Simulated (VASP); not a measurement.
# TiAs (P4/mmm) in VASP: notebook

Aim: see how the results for TiAs move with the level of theory and the settings. Levels: PBE, RPBE, revPBE. Tasks: single point, relaxation of cell and atoms.

All numbers are computed with VASP 6.6.1; they aren't measurements. Logs are shortened: lines on timing, memory, paths and dates and some standing lists are left out, and cuts for length are marked.

## (1) The cell of the first run

The structure is tetragonal, space group P4/mmm (No. 123). Conventional cell: a = 3.586 Å, b = 3.586 Å, c = 2.809 Å, α = 90.00°, β = 90.00°, γ = 90.00°. Within 3.3 Å of Ti (site symmetry 4/mmm) lie 4 As at 2.54 Å and 2 Ti at 2.81 Å. As (site symmetry 4/mmm) has 4 Ti at 2.54 Å and 2 As at 2.81 Å within 3.3 Å.

## (2) Single point, PBE

The input, INCAR:

```
SYSTEM = TiAs
PREC = Accurate ; ENCUT = 500
EDIFF = 1E-6 ; ISMEAR = 0
SIGMA = 0.016 ; LREAL = .False.
LASPH = .True. ; NELM = 120
ALGO = Normal ; ISIF = 2
LWAVE = .False. ; LCHARG = .False.
GGA = PE ; NBANDS = 16
GGA_COMPAT = .False.
```

The input, KPOINTS:

```
Automatic mesh
0
Gamma
  8 8 9
  0 0 0
```

The input, POSCAR:

```
TiAs
1.0
    3.5863300000      0.0000000000      0.0000000000
    0.0000000000      3.5863300000      0.0000000000
    0.0000000000      0.0000000000      2.8093200000
Ti As
1 1
Direct
    0.0000000000      0.0000000000      0.0000000000
    0.5000000000      0.5000000000      0.0000000000
```

Potentials or basis: VASP PAW PBE potentials, release 64 (Ti_sv, As).

Started as:

```sh
$ cat potpaw_PBE.64/Ti_sv/POTCAR potpaw_PBE.64/As/POTCAR > POTCAR
$ mpirun -np 1 vasp_std > vasp.out
```

OUTCAR:

```text
SYSTEM = TiAs
   PREC = Accurate
   ENCUT = 500
   EDIFF = 1E-6
   ISMEAR = 0
   LREAL = .False.
   LASPH = .True.
   NELM = 120
   ISIF = 2
   GGA = PE

 ion  position               nearest neighbor table
   1  0.000  0.000  0.000-   2 2.54   2 2.54   2 2.54   2 2.54
   2  0.500  0.500  0.000-   1 2.54   1 2.54   1 2.54   1 2.54

  LATTYP: Found a simple tetragonal cell.
 ALAT       =     3.5863300000
 C/A-ratio  =     0.7833411872

  Lattice vectors:

 A1 = (   3.5863300000,   0.0000000000,   0.0000000000)
 A2 = (   0.0000000000,   3.5863300000,   0.0000000000)
 A3 = (   0.0000000000,   0.0000000000,   2.8093200000)

Analysis of symmetry for initial positions (statically):
=====================================================================
 Subroutine PRICEL returns:
 Original cell was already a primitive cell.

 Routine SETGRP: Setting up the symmetry group for a
 simple tetragonal supercell.

 Subroutine GETGRP returns: Found 16 space group operations
 (whereof 16 operations were pure point group operations)
 out of a pool of 16 trial point group operations.

The static configuration has the point symmetry D_4h.

Analysis of symmetry for dynamics (positions and initial velocities):
=====================================================================
 Subroutine PRICEL returns:
 Original cell was already a primitive cell.

 Routine SETGRP: Setting up the symmetry group for a
 simple tetragonal supercell.

 Subroutine GETGRP returns: Found 16 space group operations
 (whereof 16 operations were pure point group operations)
 out of a pool of 16 trial point group operations.

The dynamic configuration has the point symmetry D_4h.

 Subroutine INISYM returns: Found 16 space group operations
 (whereof 16 operations are pure point group operations),
 and found     1 'primitive' translations

----------------------------------------------------------------------------------------

                                     Primitive cell

  volume of cell :      36.1328

  direct lattice vectors                    reciprocal lattice vectors
     3.586330000  0.000000000  0.000000000     0.278836582  0.000000000  0.000000000
     0.000000000  3.586330000  0.000000000     0.000000000  0.278836582  0.000000000
     0.000000000  0.000000000  2.809320000     0.000000000  0.000000000  0.355958025

  length of vectors
     3.586330000  3.586330000  2.809320000     0.278836582  0.278836582  0.355958025

  position of ions in fractional coordinates (direct lattice)
     0.000000000  0.000000000  0.000000000
     0.500000000  0.500000000  0.000000000

  ion indices of the primitive-cell ions
   primitive index   ion index
                 1           1
                 2           2

----------------------------------------------------------------------------------------

 KPOINTS: Automatic mesh

Automatic generation of k-mesh.
 Grid dimensions read from file:
 generate k-points for:    8    8    9

 Generating k-lattice:

  Cartesian coordinates                     Fractional coordinates (reciprocal lattice)
     0.034854573  0.000000000  0.000000000     0.125000000  0.000000000  0.000000000
     0.000000000  0.034854573  0.000000000     0.000000000  0.125000000  0.000000000
     0.000000000  0.000000000  0.039550892     0.000000000  0.000000000  0.111111111

  Length of vectors
     0.034854573  0.034854573  0.039550892

  Shift w.r.t. Gamma in fractional coordinates (k-lattice)
     0.000000000  0.000000000  0.000000000

 Subroutine IBZKPT returns following result:
 ===========================================

 Found     75 irreducible k-points:

 Following reciprocal coordinates:
            Coordinates               Weight
  0.000000  0.000000  0.000000      1.000000
  0.125000  0.000000  0.000000      4.000000
  0.250000  0.000000  0.000000      4.000000
  0.375000  0.000000  0.000000      4.000000
  0.500000  0.000000  0.000000      2.000000
  0.125000  0.125000  0.000000      4.000000
[... 16 lines left out ...]
  0.375000  0.125000  0.111111     16.000000
  0.500000  0.125000  0.111111      8.000000
 [... further k-points ...]
   k-points           NKPTS =     75   k-points in BZ     NKDIM =     75   number of bands    NBANDS=     16
   number of dos      NEDOS =    301   number of ions     NIONS =      2
   total plane-waves  NPLWV =  15680
   dimension x,y,z NGX =    28 NGY =   28 NGZ =   20
   dimension x,y,z NGXF=    56 NGYF=   56 NGZF=   40
   ions per type =               1   1
   NGX,Y,Z   is equivalent  to a cutoff of  12.98, 12.98, 11.84 a.u.
   NGXF,Y,Z  is equivalent  to a cutoff of  25.96, 25.96, 23.67 a.u.
 SYSTEM =  TiAs
   PREC   = accura    normal or accurate (medium, high low for compatibility)
   ISTART =      0    job   : 0-new  1-cont  2-samecut
   ICHARG =      2    charge: 1-file 2-atom 10-const
   ISPIN  =      1    spin polarized calculation?
   LNONCOLLINEAR =      F non collinear calculations
   LSORBIT =      F    spin-orbit coupling
   LASPH  =      T    aspherical Exc in radial PAW
   ENCUT  =  500.0 eV  36.75 Ry    6.06 a.u.   6.54  6.54  5.12*2*pi/ulx,y,z
   NELM   =    120;   NELMIN=  2; NELMDL= -5     # of ELM steps
   EDIFF  = 0.1E-05   stopping-criterion for ELM
   LREAL  =      F    real-space projection
   EDIFFG = 0.1E-04   stopping-criterion for IOM
   NSW    =      0    number of steps for IOM
   IBRION =     -1    ionic relax: 0-MD 1-quasi-New 2-CG
   NFREE  =      0    steps in history (QN), initial steepest desc. (CG)
   ISIF   =      2    stress and relaxation
   ISYM   =      2    0-nonsym 1-usesym 2-fastsym
   POTIM  = 0.5000    time-step for ionic-motion
   TEBEG  =    0.0;   TEEND  =   0.0 temperature during run
   PSTRESS=    0.0 pullay stress
   NELECT =      17.0000    total number of electrons
   NUPDOWN=      -1.0000    fix difference up-down
   EMIN   =  10.00;   EMAX   =-10.00  energy-range for DOS
   EFERMI =   0.00;   METHOD = LEGACY
   ISMEAR =     0;   SIGMA  =   0.02  broadening in eV -4-tet -1-fermi 0-gaus
   EFERMI_NEDOS =   21; number of points for ismear=-14 and -15
   IALGO  =     38    algorithm
   IMIX   =      4    mixing-type and parameters
     AMIX     =   0.40;   BMIX     =  1.00
     AMIX_MAG =   1.60;   BMIX_MAG =  1.00
  volume/ion in A,a.u.               =      18.07       121.92
  Fermi-wavevector in a.u.,A,eV,Ry     =   1.273280  2.406150 22.058334  1.621242
  Thomas-Fermi vector in A             =   2.406112
   LORBIT       =      0    0 simple, 1 ext, 2 COOP (PROOUT), +10 PAW based schemes
   GGA     = PE    functional components
   LHFCALC =     F    Hartree Fock is set to
   AEXX    =    0.0000 exact exchange contribution
   IVDW    =     0    specifies the selected vdW correction
   LEPSILON=     F    determine dielectric tensor
   LRPA    =     F    only Hartree local field effects (RPA)
 non-spin polarized calculation
 Gauss-broadening in eV      SIGMA  =   0.02
  energy-cutoff  :      500.00
  volume of cell :       36.13
 maximum number of plane-waves:       938
 NGX is ok and might be reduce to    28
   NGX = 13   NGY = 13   NGZ = 11

 number of electron      17.0000000 magnetization

 Free energy of the ion-electron system (eV)
  ---------------------------------------------------
  ext. energy  EPLUGINS =         0.00000000
  ---------------------------------------------------
  free energy    TOTEN  =       -12.94091536 eV

  energy without entropy =      -12.94035419  energy(sigma->0) =      -12.94063477

 E-fermi :   7.6451     XC(G=0): -10.9979

 val. band max:        7.6441924026   @ k =   0.2500   0.0000   0.4444
 cond. band min:       7.6500669984   @ k =   0.5000   0.5000   0.2222
 fundamental gap:      0.0058745958
 Fermi energy:         7.6450751932

 k-point     1 :       0.0000    0.0000    0.0000
  band No.  band energies     occupation
      1     -49.5398      2.00000
      2     -25.8823      2.00000
      3     -25.8823      2.00000
      4     -25.4366      2.00000
      5      -5.7190      2.00000
      6       5.8973      2.00000
[... 8 lines left out ...]
     15      16.2220      0.00000
     16      18.1879      0.00000

 k-point     2 :       0.1250    0.0000    0.0000
  band No.  band energies     occupation
      1     -49.5393      2.00000
      2     -25.8915      2.00000
      3     -25.8805      2.00000
      4     -25.4362      2.00000
      5      -5.5814      2.00000
      6       4.5975      2.00000
[... 8 lines left out ...]
     15      16.0994      0.00000
     16      18.1005      0.00000

 k-point     3 :       0.2500    0.0000    0.0000
  band No.  band energies     occupation
      1     -49.5381      2.00000
      2     -25.9139      2.00000
      3     -25.8763      2.00000
      4     -25.4351      2.00000
      5      -5.2105      2.00000
      6       2.9419      2.00000
[... 8 lines left out ...]
     15      16.4059      0.00000
     16      17.8373      0.00000

 k-point     4 :       0.3750    0.0000    0.0000
  band No.  band energies     occupation
      1     -49.5369      2.00000
      2     -25.9361      2.00000
      3     -25.8721      2.00000
      4     -25.4340      2.00000
      5      -4.7598      2.00000
      6       1.6354      2.00000
[... 8 lines left out ...]
     15      16.0017      0.00000
     16      17.5260      0.00000
[... 324 lines left out ...]
 k-point    22 :       0.2500    0.1250    0.1111
  band No.  band energies     occupation
      1     -49.5307      2.00000
      2     -25.9056      2.00000
      3     -25.8795      2.00000
      4     -25.4914      2.00000
      5      -4.9110      2.00000
      6       3.1569      2.00000
[... 8 lines left out ...]
     15      16.2641      0.00000
     16      16.9201      0.00000

 k-point    23 :       0.3750    0.1250    0.1111
  band No.  band energies     occupation
      1     -49.5295      2.00000
      2     -25.9275      2.00000
      3     -25.8753      2.00000
      4     -25.4902      2.00000
      5      -4.5086      2.00000
      6       1.9830      2.00000
[... 8 lines left out ...]
     15      15.2119      0.00000
     16      17.9656      0.00000

 k-point    24 :       0.5000    0.1250    0.1111
  band No.  band energies     occupation
      1     -49.5290      2.00000
      2     -25.9365      2.00000
      3     -25.8735      2.00000
      4     -25.4896      2.00000
      5      -4.3136      2.00000
      6       1.5205      2.00000
[... 8 lines left out ...]
     15      14.5261      0.00000
     16      18.1259      0.00000

 [... further k-points ...]

------------------------ aborting loop because EDIFF is reached ----------------------------------------

  FORCE on cell =-STRESS in cart. coord.  units (eV):
  Direction    XX          YY          ZZ          XY          YZ          ZX
  --------------------------------------------------------------------------------------
  -------------------------------------------------------------------------------------
  Total        0.9767508      0.9767508      1.4815957      0.0000000      0.0000000      0.0000000
  in kB       43.3104459     43.3104459     65.6959489      0.0000000      0.0000000      0.0000000
  external PRESSURE =      50.7722802 kB  Pullay stress =       0.0000000 kB

 VOLUME and BASIS-vectors are now :
 -----------------------------------------------------------------------------
  energy-cutoff  :      500.00
  volume of cell :       36.13
      direct lattice vectors                 reciprocal lattice vectors
     3.586330000  0.000000000  0.000000000     0.278836582  0.000000000  0.000000000
     0.000000000  3.586330000  0.000000000     0.000000000  0.278836582  0.000000000
     0.000000000  0.000000000  2.809320000     0.000000000  0.000000000  0.355958025

 POSITION                                       TOTAL-FORCE (eV/Angst)
 -----------------------------------------------------------------------------------
      0.00000      0.00000      0.00000         0.000000      0.000000      0.000000
      1.79316      1.79316      0.00000         0.000000      0.000000      0.000000
 -----------------------------------------------------------------------------------
    total drift:                               -0.000000     -0.000000     -0.000000

  FREE ENERGIE OF THE ION-ELECTRON SYSTEM (eV)
  ---------------------------------------------------
  free  energy   TOTEN  =       -12.9409153567 eV

  energy  without entropy=      -12.9403541854  energy(sigma->0) =      -12.94063477
```

Run time: 26 s. Hardware: 1 thread of Intel Xeon 8481C, shared host; peak memory 0.17 GiB.

What came out:

| Property | Result |
| --- | --- |
| Free energy | -12.9409 eV |
| Pressure | 5.1 GPa |
| Band gap on the k mesh | zero (an odd number of electrons rules out a gap without spin polarisation) |

Levels at points of the mesh, in eV from the Fermi level:
| k point | band 6 | band 7 | band 8 | band 9 | band 10 | band 11 |
| --- | --- | --- | --- | --- | --- | --- |
| (0.00, 0.00, 0.00) | -1.75 | -1.64 | -1.39 | -1.39 | 0.23 | 2.09 |
| (0.50, 0.00, 0.00) | -6.53 | -3.42 | -1.30 | 1.20 | 1.31 | 2.15 |
| (0.50, 0.50, 0.00) | -4.75 | -4.75 | -1.45 | 1.56 | 1.77 | 1.77 |

Caveat: the cell stands under pressure; an odd number of electrons without spin polarisation forces a metal; a magnetic or distorted state may lie lower.

## (3) Relaxation of cell and atoms, RPBE

The input, INCAR:

```
SYSTEM = TiAs
  ALGO = Normal
  EDIFF = 1E-7
  EDIFFG = -0.01
  ENCUT = 500
  GGA = RP
  GGA_COMPAT = .False.
  IBRION = 2
  ISIF = 3
  ISMEAR = -1
  LASPH = .True.
  LCHARG = .False.
  LREAL = .False.
  LWAVE = .False.
  NELM = 120
  NELMIN = 4
  NSW = 60
  PREC = Accurate
  SIGMA = 0.05
```

The input, KPOINTS:

```
k-points
0
Gamma
  8 8 9
  0 0 0
```

POSCAR is that of step 2.

Potentials or basis: VASP PAW PBE potentials, release 64 (Ti_sv, As).

Started as:

```sh
$ cat potpaw_PBE.64/Ti_sv/POTCAR potpaw_PBE.64/As/POTCAR > POTCAR
$ mpirun -np 1 vasp_std > vasp.out
```

It took 70 s on 1 thread of Intel Xeon 8481C, shared host; peak memory 0.17 GiB.

Results (log left out):

- Free energy: -12.1992 eV
- Relaxed volume: 19.59 Å³/atom
- Relaxed cell: a = 3.655 Å, b = 3.655 Å, c = 2.934 Å, α = 90.00°, β = 90.00°, γ = 90.00°
- Space group after relaxing (to 0.1 Å): P4/mmm (No. 123)
- Energy gained by relaxing: 35.9 meV/atom
- Ionic steps: 5
- Pressure after relaxing: 0.0 GPa
- Band gap on the k mesh: zero (an odd number of electrons rules out a gap without spin polarisation)

Step by step:
| step | energy change (eV) | largest force (eV/Å) | pressure (GPa) | volume (Å³) |
| --- | --- | --- | --- | --- |
| 1 | 0.0000 | 0.0000 | 7.69 | 36.13 |
| 2 | -0.0448 | 0.0000 | -3.79 | 40.86 |
| 3 | -0.0660 | 0.0000 | -0.17 | 39.04 |
| 4 | -0.0717 | 0.0000 | 0.07 | 39.20 |
| 5 | -0.0717 | 0.0000 | 0.04 | 39.19 |

Final structure:
```xyz
2
Lattice="3.6547 0.0000 0.0000 0.0000 3.6547 0.0000 0.0000 0.0000 2.9341" Properties=species:S:1:pos:R:3 pbc="T T T"
Ti    0.0000    0.0000    0.0000
As    1.8273    1.8273    0.0000
```

Levels at points of the mesh, in eV from the Fermi level:
```
           k point  band 6  band 7  band 8  band 9  band 10  band 11
(0.00, 0.00, 0.00)   -1.54   -1.53   -1.30   -1.30     0.18     1.80
(0.50, 0.00, 0.00)   -6.17   -3.21   -1.18    0.87     1.20     1.85
(0.50, 0.50, 0.00)   -4.49   -4.49   -1.32    1.42     1.49     1.49
```

Caveat: the PAW data sets were made with another functional, which shifts forces and pressure a little; an odd number of electrons without spin polarisation forces a metal; a magnetic or distorted state may lie lower.

## (4) Single point, PBE

The input, INCAR:

```
  PREC = Accurate
  ENCUT = 500
  EDIFF = 1E-6
  ISMEAR = 0
  SIGMA = 0.020999999999999998
  LREAL = F
  LASPH = T
  NELM = 120
  ALGO = Normal
  ISIF = 2
  LWAVE = F
  LCHARG = F
  GGA = PE
  NBANDS = 16
  GGA_COMPAT = F
```

The input, KPOINTS:

```
Automatic mesh
0
Gamma
  8 8 9
```

POSCAR is that of step 3.

Started as:

```sh
$ cat potpaw_PBE.64/Ti_sv/POTCAR potpaw_PBE.64/As/POTCAR > POTCAR
$ mpirun -np 1 vasp_std > vasp.out
```

It took 27 s on 1 thread of Intel Xeon 8481C, shared host; peak memory 0.17 GiB.

The run converged. Its results:

* Free energy: -12.9411 eV
* Pressure: 5.1 GPa
* Band gap on the k mesh: zero (an odd number of electrons rules out a gap without spin polarisation)

Stress tensor (GPa, compression positive):
```
4.33 0.00 0.00
0.00 4.33 0.00
0.00 0.00 6.61
```

Levels at points of the mesh, in eV from the Fermi level:
| k point | band 6 | band 7 | band 8 | band 9 | band 10 | band 11 |
| --- | --- | --- | --- | --- | --- | --- |
| (0.00, 0.00, 0.00) | -1.75 | -1.64 | -1.39 | -1.39 | 0.23 | 2.10 |
| (0.50, 0.00, 0.00) | -6.53 | -3.42 | -1.30 | 1.20 | 1.31 | 2.15 |
| (0.50, 0.50, 0.00) | -4.75 | -4.75 | -1.45 | 1.56 | 1.77 | 1.77 |

Caveat: the cell stands under pressure; an odd number of electrons without spin polarisation forces a metal; a magnetic or distorted state may lie lower.

## (5) Single point, PBE

The input, INCAR:

```
SYSTEM = TiAs
ALGO = Normal ; EDIFF = 1E-6
ENCUT = 500 ; GGA = PE
GGA_COMPAT = .False. ; ISIF = 2
ISMEAR = 0 ; LASPH = .True.
LCHARG = .True. ; LELF = .True.
LREAL = .False. ; LVHAR = .True.
LWAVE = .False. ; NBANDS = 16
NELM = 120 ; PREC = Accurate
SIGMA = 0.023
```

The input, KPOINTS:

```
k-points
0
Gamma
  8 8 9
  0 0 0
```

POSCAR is that of step 4.

Started as:

```sh
$ cat potpaw_PBE.64/Ti_sv/POTCAR potpaw_PBE.64/As/POTCAR > POTCAR
$ mpirun -np 1 vasp_std > vasp.out
```

Run time: 19 s. Hardware: 1 thread of Intel Xeon 8481C, shared host; peak memory 0.17 GiB.

It converged, with:

| Property | Result |
| --- | --- |
| Free energy | -12.9412 eV |
| Pressure | 5.1 GPa |
| Band gap on the k mesh | zero (an odd number of electrons rules out a gap without spin polarisation) |

Stress tensor (GPa, compression positive):
```
4.33 0.00 0.00
0.00 4.33 0.00
0.00 0.00 6.62
```

Levels at points of the mesh, in eV from the Fermi level:
```
           k point  band 4  band 5  band 6  band 7  band 8  band 9  band 10  band 11  band 12  band 13
(0.00, 0.00, 0.00)  -33.08  -13.36   -1.75   -1.63   -1.39   -1.39     0.23     2.10     2.10     3.39
(0.50, 0.00, 0.00)  -33.08  -12.18   -6.53   -3.42   -1.30    1.20     1.31     2.15     4.22     5.28
(0.50, 0.50, 0.00)  -33.07  -12.00   -4.74   -4.74   -1.45    1.56     1.77     1.77     1.93     2.07
```

Caveat: the cell stands under pressure; an odd number of electrons without spin polarisation forces a metal; a magnetic or distorted state may lie lower.

(Part 1 of 2 ends here.)

The gap in the log of VASP goes by the Fermi energy; the results here count the filled bands.